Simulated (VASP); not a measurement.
Calculation: PBEsol GGA, VASP's PBE PAW potentials (set 64) (plane waves; VASP).

Input for VASP

File KPOINTS:
```
kpoints
0
G
  9 9 9
0 0 0
```

**INCAR**
```
! general
SYSTEM  = YB
PREC    = Accurate
ENCUT   = 520
LREAL   = .FALSE.   ! projection in real space or not
LASPH   = .TRUE.

! electronic loop
EDIFF   = 1E-6   ! SCF stop (eV)
NELM    = 100   ! most electronic steps
ALGO    = Normal
LMAXMIX = 4

! smearing
ISMEAR  = 1   ! Methfessel-Paxton
SIGMA   = 0.1

! functional
GGA     = PS

! ions
IBRION  = 2   ! conjugate gradients
NSW     = 60   ! most ionic steps
ISIF    = 3   ! ions, shape and volume
EDIFFG  = -0.01

! output
LWAVE   = .FALSE.
LCHARG  = .FALSE.
```

**POSCAR**
```
YB
1.0
  0.0000000000   3.1638790000   3.1638790000
  3.1638790000   0.0000000000   3.1638790000
  3.1638790000   3.1638790000   0.0000000000
Y B
1 1
Direct
  0.0000000000   0.0000000000   0.0000000000
  0.2500000000   0.2500000000   0.2500000000
```

POTCAR, in this order: Y_sv B (PBE.64 set). Program: vasp_std.

Energy and stress use the plane-wave basis of the starting cell.

Task: Estimate the energy per atom (σ→0), volume per atom, band gap (on the k-mesh).

Result: 
```yaml
energy per atom (σ→0): -5.970 eV/atom
band gap (on the k-mesh): none (metal, semimetal or under 0.01 eV)
volume_per_atom: 22.88 Å^3/atom
```

**OSZICAR**
```
...
DAV:   2    -0.119411133667E+02    0.62292E-02   -0.22232E-02   852   0.148E+00    0.383E-01
DAV:   3    -0.119390433008E+02    0.20701E-02   -0.14383E-02  1152   0.731E-01    0.323E-01
DAV:   4    -0.119393391927E+02   -0.29589E-03   -0.87927E-04   857   0.279E-01    0.140E-01
DAV:   5    -0.119395303440E+02   -0.19115E-03   -0.41819E-04  1467   0.968E-02    0.303E-02
DAV:   6    -0.119395641488E+02   -0.33805E-04   -0.56218E-05  1469   0.443E-02    0.195E-02
DAV:   7    -0.119395717272E+02   -0.75784E-05   -0.56404E-06   944   0.219E-02    0.232E-03
DAV:   8    -0.119395720188E+02   -0.29160E-06   -0.10690E-06   558   0.587E-03
   3 F= -.11939572E+02 E0= -.11939416E+02  d E =-.741651E+00
```

The structure was generated: YB was put into the zinc blende type (F-43m), which need not be its known phase. This run relaxes it. Symmetry was kept, so distortions that lower it aren't found.
